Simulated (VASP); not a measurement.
# Be3Ag in VASP: further runs

Runs on Be3Ag. Level: PBE. Tasks: single point.

Everything below comes from runs of VASP 6.6.1. Logs are shortened: lines on timing, memory, paths and dates and some standing lists are left out, and cuts for length are marked.

### Step 1. The cell of the first run

The cell holds a disordered packing, 20 atoms: a = 5.997 Å, b = 5.839 Å, c = 6.053 Å, α = 89.94°, β = 93.12°, γ = 89.84°.

### Step 2. Single point, PBE

The input, INCAR:

```
SYSTEM = Be3Ag
PREC = Accurate
ENCUT = 400
EDIFF = 1E-6
ISMEAR = -1
SIGMA = 0.0741
LREAL = Auto
LASPH = .True.
NELM = 120
ALGO = Normal
ISIF = 2
LWAVE = .False.
LCHARG = .False.
GGA = PE
NBANDS = 58
ISYM = -1
GGA_COMPAT = .False.
```

The input, KPOINTS:

```
explicit points
1
Reciprocal
  0.25000000   0.25000000   0.25000000 1
```

The input, POSCAR:

```
Be3Ag
1.0
    5.9946500000      0.0085350000     -0.1640780000
    0.0085350000      5.8394660000      0.0032650000
   -0.1640780000      0.0032650000      6.0504030000
Be Ag
15 5
Direct
    0.5630397406      0.6128628505      0.8020451592
    0.6197641668      0.2488545581      0.7223834767
    0.4278255515      0.8122609072      0.4929733985
    0.4799789939      0.6123209520      0.1947929362
    0.7611797554      0.3928498021      0.0395921061
    0.0885788154      0.3667624799      0.2257116353
    0.9527670174      0.3714844782      0.6567085217
    0.3292493150      0.4786549663      0.5603232976
    0.5314244574      0.9688978275     -0.0197944483
    0.9699725507      0.1205681470      0.9668267554
    0.2229695523      0.9472154254      0.2170547548
    0.2097146823      0.1113574634      0.6067270203
    0.6976758925      0.5191799882      0.4488352499
    0.0828908007      0.7403578582      0.4251105734
    0.8944305219      0.1164593359      0.3463103419
    0.3337867877      0.2731579616      0.9557428171
    0.8081577261      0.8954830439      0.6369328045
    0.2438908083      0.7705762025      0.8152701869
    0.8387031769      0.7453916525      0.1244890689
    0.5174007935      0.1951567669      0.3361957709
```

Potentials or basis: VASP PAW PBE potentials, release 64 (Be, Ag).

Started as:

```
cat potpaw_PBE.64/Be/POTCAR potpaw_PBE.64/Ag/POTCAR > POTCAR
mpirun -np 1 vasp_std > vasp.out
```

OUTCAR:

```text
SYSTEM = Be3Ag
   PREC = Accurate
   ENCUT = 400
   EDIFF = 1E-6
   ISMEAR = -1
   LREAL = Auto
   LASPH = .True.
   NELM = 120
   ISIF = 2
   GGA = PE
   ISYM = -1

 ion  position               nearest neighbor table
   1  0.563  0.613  0.802-   8 2.12  18 2.13   2 2.21   5 2.22   3 2.31   9 2.35  17 2.46  19 2.61
                            16 2.62
   2  0.620  0.249  0.722-   7 2.18   1 2.21   5 2.22  16 2.28   9 2.34  13 2.35   8 2.37  20 2.41
                            17 2.42
   3  0.428  0.812  0.493-   8 2.08  14 2.13  11 2.17   4 2.19  18 2.31  12 2.31   1 2.31  13 2.38
                            17 2.45  20 2.50
   4  0.480  0.612  0.195-  13 2.03   3 2.19  19 2.35   5 2.35  16 2.58  20 2.59  18 2.79
   5  0.761  0.393  0.040-  10 2.08  19 2.17   6 2.21   1 2.22   2 2.22   4 2.35  20 2.64  16 2.68

   6  0.089  0.367  0.226-  15 2.03   5 2.21  10 2.22  16 2.32  19 2.72  20 2.80
   7  0.953  0.371  0.657-  13 2.11   2 2.18  12 2.19  10 2.38  16 2.89  17 2.91
   8  0.329  0.479  0.560-   3 2.08   1 2.12  14 2.25  12 2.29  13 2.36   2 2.37  18 2.37  20 2.45
                            16 2.67
   9  0.531  0.969  0.980-  16 2.13  18 2.27   2 2.34   1 2.35  19 2.38  20 2.53  17 2.76
  10  0.970  0.121  0.967-   5 2.08   6 2.22  11 2.31  16 2.36  15 2.37   7 2.38  19 2.53  17 2.54
                            18 2.80
  11  0.223  0.947  0.217-  14 1.97   3 2.17  10 2.31  20 2.37  15 2.37  16 2.58  19 2.62  18 2.65

  12  0.210  0.111  0.607-   7 2.19   8 2.29   3 2.31  18 2.36  16 2.40  20 2.58  17 2.74
  13  0.698  0.519  0.449-   4 2.03   7 2.11  20 2.27   2 2.35   8 2.36   3 2.38  17 2.55  19 2.55

  14  0.083  0.740  0.425-  11 1.97   3 2.13   8 2.25  19 2.27  17 2.32  18 2.51
  15  0.894  0.116  0.346-   6 2.03  17 2.26  20 2.30  10 2.37  11 2.37  19 2.56
  16  0.334  0.273  0.956-   9 2.13   2 2.28   6 2.32  10 2.36  12 2.40  20 2.54   4 2.58  11 2.58
                             1 2.62   8 2.67   5 2.68   7 2.89  18 3.06  18 3.10
  17  0.808  0.895  0.637-  15 2.26  14 2.32   2 2.42   3 2.45   1 2.46  10 2.54  13 2.55  12 2.74
                             9 2.76  18 2.86   7 2.91  20 3.01  19 3.07  19 3.24
  18  0.244  0.771  0.815-   1 2.13   9 2.27   3 2.31  12 2.36   8 2.37  14 2.51  11 2.65   4 2.79
                            10 2.80  17 2.86  16 3.06  16 3.10  19 3.15
  19  0.839  0.745  0.124-   5 2.17  14 2.27   4 2.35   9 2.38  10 2.53  13 2.55  15 2.56   1 2.61
                            11 2.62   6 2.72  17 3.07  18 3.15  17 3.24  20 3.54
  20  0.517  0.195  0.336-  13 2.27  15 2.30  11 2.37   2 2.41   8 2.45   3 2.50   9 2.53  16 2.54
                            12 2.58   4 2.59   5 2.64   6 2.80  17 3.01  19 3.54

IMPORTANT INFORMATION: All symmetrisations will be switched off!
NOSYMM: (Re-)initialisation of all symmetry stuff for point group C_1.

----------------------------------------------------------------------------------------

                                     Primitive cell

  volume of cell :     211.6400

  direct lattice vectors                    reciprocal lattice vectors
     5.994650000  0.008535000 -0.164078000     0.166939677 -0.000246531  0.004527291
     0.008535000  5.839466000  0.003265000    -0.000246531  0.171248951 -0.000099097
    -0.164078000  0.003265000  6.050403000     0.004527291 -0.000099097  0.165401074

  length of vectors
     5.996901121  5.839473150  6.052628248     0.167001236  0.171249157  0.165463051

  position of ions in fractional coordinates (direct lattice)
     0.563039741  0.612862851  0.802045159
     0.619764167  0.248854558  0.722383477
     0.427825551  0.812260907  0.492973398
     0.479978994  0.612320952  0.194792936
     0.761179755  0.392849802  0.039592106
     0.088578815  0.366762480  0.225711635
[... 12 lines left out ...]
     0.838703177  0.745391652  0.124489069
     0.517400794  0.195156767  0.336195771

  ion indices of the primitive-cell ions
   primitive index   ion index
                 1           1
                 2           2
                 3           3
                 4           4
                 5           5
                 6           6
[... 12 lines left out ...]
                19          19
                20          20

----------------------------------------------------------------------------------------

 KPOINTS: explicit points

Read explicit list of k-points.

 Found      1 k-points:

 Following reciprocal coordinates:
            Coordinates               Weight
  0.250000  0.250000  0.250000      1.000000
   k-points           NKPTS =      1   k-points in BZ     NKDIM =      1   number of bands    NBANDS=     58
   number of dos      NEDOS =    301   number of ions     NIONS =     20
   total plane-waves  NPLWV =  64000
   dimension x,y,z NGX =    40 NGY =   40 NGZ =   40
   dimension x,y,z NGXF=    80 NGYF=   80 NGZF=   80
   ions per type =              15   5
   NGX,Y,Z   is equivalent  to a cutoff of  11.09, 11.39, 10.99 a.u.
   NGXF,Y,Z  is equivalent  to a cutoff of  22.18, 22.78, 21.97 a.u.
 SYSTEM =  Be3Ag
   PREC   = accura    normal or accurate (medium, high low for compatibility)
   ISTART =      0    job   : 0-new  1-cont  2-samecut
   ICHARG =      2    charge: 1-file 2-atom 10-const
   ISPIN  =      1    spin polarized calculation?
   LNONCOLLINEAR =      F non collinear calculations
   LSORBIT =      F    spin-orbit coupling
   LASPH  =      T    aspherical Exc in radial PAW
   ENCUT  =  400.0 eV  29.40 Ry    5.42 a.u.   9.78  9.52  9.87*2*pi/ulx,y,z
   NELM   =    120;   NELMIN=  2; NELMDL= -5     # of ELM steps
   EDIFF  = 0.1E-05   stopping-criterion for ELM
   LREAL  =      T    real-space projection
   EDIFFG = 0.1E-04   stopping-criterion for IOM
   NSW    =      0    number of steps for IOM
   IBRION =     -1    ionic relax: 0-MD 1-quasi-New 2-CG
   NFREE  =      0    steps in history (QN), initial steepest desc. (CG)
   ISIF   =      2    stress and relaxation
   ISYM   =     -1    0-nonsym 1-usesym 2-fastsym
   POTIM  = 0.5000    time-step for ionic-motion
   TEBEG  =    0.0;   TEEND  =   0.0 temperature during run
   PSTRESS=    0.0 pullay stress
   NELECT =      85.0000    total number of electrons
   NUPDOWN=      -1.0000    fix difference up-down
   EMIN   =  10.00;   EMAX   =-10.00  energy-range for DOS
   EFERMI =   0.00;   METHOD = LEGACY
   ISMEAR =    -1;   SIGMA  =   0.07  broadening in eV -4-tet -1-fermi 0-gaus
   EFERMI_NEDOS =   21; number of points for ismear=-14 and -15
   IALGO  =     38    algorithm
   IMIX   =      4    mixing-type and parameters
     AMIX     =   0.40;   BMIX     =  1.00
     AMIX_MAG =   1.60;   BMIX_MAG =  1.00
  volume/ion in A,a.u.               =      10.58        71.41
  Fermi-wavevector in a.u.,A,eV,Ry     =   1.207856  2.282517 19.849765  1.458917
  Thomas-Fermi vector in A             =   2.343481
   LORBIT       =      0    0 simple, 1 ext, 2 COOP (PROOUT), +10 PAW based schemes
   GGA     = PE    functional components
   LHFCALC =     F    Hartree Fock is set to
   AEXX    =    0.0000 exact exchange contribution
   IVDW    =     0    specifies the selected vdW correction
   LEPSILON=     F    determine dielectric tensor
   LRPA    =     F    only Hartree local field effects (RPA)
 non-spin polarized calculation
  energy-cutoff  :      400.00
  volume of cell :      211.64
 maximum number of plane-waves:      3849
 NGX is ok and might be reduce to    40
   NGX = 19   NGY = 19   NGZ = 19

 number of electron      84.9999985 magnetization

 Free energy of the ion-electron system (eV)
  ---------------------------------------------------
  ext. energy  EPLUGINS =         0.00000000
  ---------------------------------------------------
  free energy    TOTEN  =       -65.02771422 eV

  energy without entropy =      -64.91940351  energy(sigma->0) =      -64.97355886

 E-fermi :   7.2515     XC(G=0): -11.1271

 val. band max:        7.2496926748   @ k =   0.2500   0.2500   0.2500
 cond. band min:       8.0500223530   @ k =   0.2500   0.2500   0.2500
 fundamental gap:      0.8003296782
 Fermi energy:         7.2515140135

 k-point     1 :       0.2500    0.2500    0.2500
  band No.  band energies     occupation
      1      -1.9051      2.00000
      2      -0.6944      2.00000
      3      -0.5152      2.00000
      4      -0.3574      2.00000
      5       0.0580      2.00000
      6       0.2156      2.00000
[... 46 lines left out ...]
     53      11.7842      0.00000
     54      12.0984      0.00000
 [bands above 54 left out]

------------------------ aborting loop because EDIFF is reached ----------------------------------------

  FORCE on cell =-STRESS in cart. coord.  units (eV):
  Direction    XX          YY          ZZ          XY          YZ          ZX
  --------------------------------------------------------------------------------------
  -------------------------------------------------------------------------------------
  Total       12.8333604     12.3522544      1.1200544     -4.4855349     -2.2324207      0.1179454
  in kB       97.1523336     93.5102187      8.4791433    -33.9568257    -16.9000845      0.8928818
  external PRESSURE =      66.3805652 kB  Pullay stress =       0.0000000 kB

 VOLUME and BASIS-vectors are now :
 -----------------------------------------------------------------------------
  energy-cutoff  :      400.00
  volume of cell :      211.64
      direct lattice vectors                 reciprocal lattice vectors
     5.994650000  0.008535000 -0.164078000     0.166939677 -0.000246531  0.004527291
     0.008535000  5.839466000  0.003265000    -0.000246531  0.171248951 -0.000099097
    -0.164078000  0.003265000  6.050403000     0.004527291 -0.000099097  0.165401074

 POSITION                                       TOTAL-FORCE (eV/Angst)
 -----------------------------------------------------------------------------------
      3.24886      3.58622      4.76232         1.875727     -0.338541      0.125599
      3.59887      1.46083      4.26983         0.760417     -0.131348     -0.549305
      2.49071      4.74843      2.91514         0.839282      0.744876     -0.343951
      2.85057      3.58036      1.10182        -1.640063      0.330164     -0.832429
      4.55986      2.30066      0.11594        -0.807527     -1.499118      0.408727
      0.49709      2.14319      1.35231         0.304063      0.560234      0.785993
[... 12 lines left out ...]
      5.01367      4.36025      0.61803         0.937147      0.941230     -0.188921
      3.04814      1.14512      1.94986        -0.376346     -0.561002      0.726064
 -----------------------------------------------------------------------------------
    total drift:                                0.002376     -0.001603      0.002969

  FREE ENERGIE OF THE ION-ELECTRON SYSTEM (eV)
  ---------------------------------------------------
  free  energy   TOTEN  =       -65.0277142164 eV

  energy  without entropy=      -64.9194035051  energy(sigma->0) =      -64.97355886
```

Wall time 15 s (1 thread of AMD EPYC 9R45 (Zen 5), shared host); peak memory 0.2 GiB.

What came out:

| Property | Result |
| --- | --- |
| Free energy | -65.0277 eV |
| Pressure | 6.6 GPa |
| Largest force | 2.970 eV/Å |
| Band gap on the k mesh | zero (an odd number of electrons rules out a gap without spin polarisation) |

Forces in eV/Å, atoms in the order of the input:
```
Be   1.876 -0.339  0.126
Be   0.760 -0.131 -0.549
Be   0.839  0.745 -0.344
Be  -1.640  0.330 -0.832
Be  -0.808 -1.499  0.409
Be   0.304  0.560  0.786
Be   0.384  0.007  0.111
Be  -0.158 -0.787 -0.582
Be   1.155 -0.789  0.214
Be  -0.237 -0.382 -0.179
Be   0.067  0.919 -1.024
Be  -0.658 -0.333 -0.984
Be   0.791  0.587  0.654
Be  -0.357 -0.913  1.304
Be   0.608 -0.141 -0.312
Ag  -1.152  2.179 -1.657
Ag  -0.075 -0.073  1.087
Ag  -2.262 -0.320  1.235
Ag   0.937  0.941 -0.189
Ag  -0.376 -0.561  0.726
```

Stress tensor (GPa, compression positive):
```
 9.72 -3.40  0.09
-3.40  9.35 -1.69
 0.09 -1.69  0.85
```

Caveat: the atoms stand as in a frame of molecular dynamics.

### Step 3. Single point, PBE

The input, INCAR:

```
  PREC = Accurate
  ENCUT = 400
  EDIFF = 1E-6
  ISMEAR = -1
  SIGMA = 0.05
  LREAL = Auto
  LASPH = True
  NELM = 120
  ALGO = Normal
  ISIF = 2
  LWAVE = False
  LCHARG = True
  GGA = PE
  LELF = True
  LVHAR = True
  NBANDS = 58
  ISYM = -1
  GGA_COMPAT = False
```

KPOINTS is that of step 2.

The input, POSCAR:

```
Be3Ag
1.0
    5.9946500000      0.0085350000     -0.1640780000
    0.0085350000      5.8394660000      0.0032650000
   -0.1640780000      0.0032650000      6.0504030000
Be Ag
15 5
Direct
    0.6242884230      0.5978725084      0.8209841464
    0.6799485973      0.2474598497      0.7112588450
    0.4756652351      0.8217382421      0.5429316403
    0.4448475180      0.6165521670      0.1702327346
    0.7059492451      0.3317005261      0.0915095636
    0.1053502835      0.3751828040      0.2534786017
    1.0010899275      0.3517092629      0.6362679482
    0.3744682756      0.4562805542      0.5568546838
    0.5317816438      0.9704317669      0.9959986482
    0.9434222349      0.1246831769      0.9484590932
    0.2107609178      0.9692139412      0.1814087006
    0.2050291781      0.0602072910      0.5756959000
    0.7407731449      0.5370718675      0.4626619147
    0.1053451326      0.6881029128      0.4521639571
    0.9120483534      0.1075095200      0.3275591810
    0.3202088836      0.2885657518      0.9167291941
    0.8377291994      0.8881161680      0.6397592412
    0.2161067395      0.7213314318      0.8404772731
    0.8667803681      0.7387281264      0.1333084163
    0.5085568767      0.1622203572      0.3522838637
```

Potentials or basis: VASP PAW PBE potentials, release 64 (Be, Ag).

Started as:

```
cat potpaw_PBE.64/Be/POTCAR potpaw_PBE.64/Ag/POTCAR > POTCAR
mpirun -np 1 vasp_std > vasp.out
```

Run time: 16 s. Hardware: 1 thread of AMD EPYC 9R45 (Zen 5), shared host; peak memory 0.2 GiB.

Results (log left out):

```yaml
Free_energy: -66.7676 eV
Pressure: 3.4 GPa
Largest_force: 1.249 eV/Å
Band_gap_on_the_k_mesh: zero (an odd number of electrons rules out a gap without spin polarisation)
```

Forces in eV/Å, atoms in the order of the input:
```
Be  -0.178 -0.048  0.080
Be  -0.733  0.087  0.356
Be  -0.985 -0.401 -0.438
Be   0.038  0.081  0.803
Be   0.195  0.854 -0.407
Be   0.273  0.108 -0.123
Be   0.152  0.101 -0.101
Be   0.011  0.187  0.061
Be   0.853 -0.660 -0.630
Be   0.389 -0.033  0.361
Be   0.056 -0.217  0.098
Be  -0.064  0.215 -0.006
Be  -0.508 -0.693 -0.218
Be   0.501  0.280 -0.195
Be  -0.542 -0.341  0.168
Ag   0.228 -0.043 -0.003
Ag   0.122  0.330  0.456
Ag   0.411  0.501  0.106
Ag  -0.316 -0.506 -0.105
Ag   0.096  0.198 -0.265
```

Stress tensor (GPa, compression positive):
```
 4.99 -5.83 -1.34
-5.83  7.08 -2.26
-1.34 -2.26 -1.98
```

Levels at points of the mesh, in eV from the Fermi level:
```tsv
k point	band 39	band 40	band 41	band 42	band 43	band 44	band 45	band 46
(0.25, 0.25, 0.25)	-1.74	-1.58	-1.42	-0.65	0.00	0.86	1.38	1.86
```

Caveat: the atoms stand as in a frame of molecular dynamics.

### Step 4. Single point, PBE

The input, INCAR:

```
ALGO = Normal
EDIFF = 1E-6
ENCUT = 400
GGA = PE
GGA_COMPAT = F
ISIF = 2
ISMEAR = -1
ISYM = -1
LASPH = T
LCHARG = F
LREAL = Auto
LWAVE = F
NBANDS = 58
NELM = 120
PREC = Accurate
SIGMA = 0.05
```

KPOINTS is that of step 3.

The input, POSCAR:

```
Be3Ag
1.0
    5.9946500000      0.0085350000     -0.1640780000
    0.0085350000      5.8394660000      0.0032650000
   -0.1640780000      0.0032650000      6.0504030000
Be Ag
15 5
Direct
    0.6108641884      0.6005337758      0.8274757287
    0.6567643270      0.2575807166      0.7291515253
    0.4322453377      0.8510607403      0.5300242376
    0.4133109492      0.6438248135      0.2190758444
    0.7029646926      0.3540176066      0.0662845390
    0.1043423621      0.3501206357      0.2762297226
    0.9887337458      0.3980658131      0.6684152726
    0.3417602157      0.4757256702      0.5654517705
    0.5822043477      0.9826606014      1.0115512203
    0.9556413784      0.1310337322      0.9554599753
    0.2063878081      0.9752765832      0.1957219082
    0.1519644730      0.1023097887      0.5440890442
    0.7053029893      0.5241862723      0.4435908213
    0.1104076353      0.7270116147      0.4370797732
    0.8471772600      0.1060938859      0.3291585294
    0.3201702526      0.2918262624      0.9056079540
    0.8235776060      0.8789152207      0.6705105938
    0.2320128030      0.7617960215      0.8566016070
    0.8574548330      0.7132095186      0.1249275205
    0.4747372829      0.1864272286      0.3518083438
```

Started as:

```
cat potpaw_PBE.64/Be/POTCAR potpaw_PBE.64/Ag/POTCAR > POTCAR
mpirun -np 1 vasp_std > vasp.out
```

Wall time 15 s (1 thread of AMD EPYC 9R45 (Zen 5), shared host); peak memory 0.2 GiB.

The run converged. Its results:

- Free energy: -66.9203 eV
- Pressure: 2.8 GPa
- Largest force: 1.509 eV/Å
- Band gap on the k mesh: zero (an odd number of electrons rules out a gap without spin polarisation)

Forces on the atoms (eV/Å):
```
Be  -0.592  0.370 -0.487
Be   0.515 -0.542 -0.761
Be   0.322 -0.510  0.243
Be   0.262 -0.356 -0.224
Be  -0.092 -0.664  1.221
Be  -0.631  0.511 -0.257
Be  -0.721  0.462 -0.176
Be   0.366  0.336 -0.128
Be  -0.219  0.144 -0.590
Be  -0.329 -0.020  0.188
Be  -0.561 -0.254 -0.143
Be   0.084 -0.567  0.826
Be   0.308  0.036  0.307
Be  -0.664 -0.173  0.380
Be   0.521 -0.267 -0.023
Ag  -0.324  0.000  0.574
Ag  -0.070  0.191 -0.633
Ag   0.286  0.177 -0.240
Ag   0.614  0.045  0.422
Ag   0.926  1.082 -0.497
```

Stress tensor (GPa, compression positive):
```
 4.92 -3.71  0.01
-3.71  4.70 -3.05
 0.01 -3.05 -1.12
```

Levels at points of the mesh, in eV from the Fermi level:
```tsv
k point	band 39	band 40	band 41	band 42	band 43	band 44	band 45	band 46	band 47	band 48
(0.25, 0.25, 0.25)	-1.89	-1.72	-1.31	-0.74	0.00	0.64	1.07	1.76	2.21	2.69
```

Caveat: the atoms stand as in a frame of molecular dynamics.

### Step 5. Summary

| cell | smearing | gap on the mesh (eV) | pressure (GPa) | largest force (eV/Å) |
| --- | --- | --- | --- | --- |
| as given, atomic positions A | fermi-dirac 0.0741 eV | none | 6.6 | 2.97 |
| as given, atomic positions B | fermi-dirac 0.05 eV | none | 3.4 | 1.25 |
| as given, atomic positions C | fermi-dirac 0.05 eV | none | 2.8 | 1.51 |

Alike in all rows: task single point; level PBE; potentials or basis VASP PAW PBE potentials, release 64 (Be, Ag); no spin polarisation; k mesh 1 × 1 × 1, shifted; cutoff (eV) 400.

Caveats: the atoms stand as in a frame of molecular dynamics.

Total energies depend on the potentials used, so only differences within one code and one set of settings carry meaning.

The gap in the log of VASP goes by the Fermi energy; the results here count the filled bands.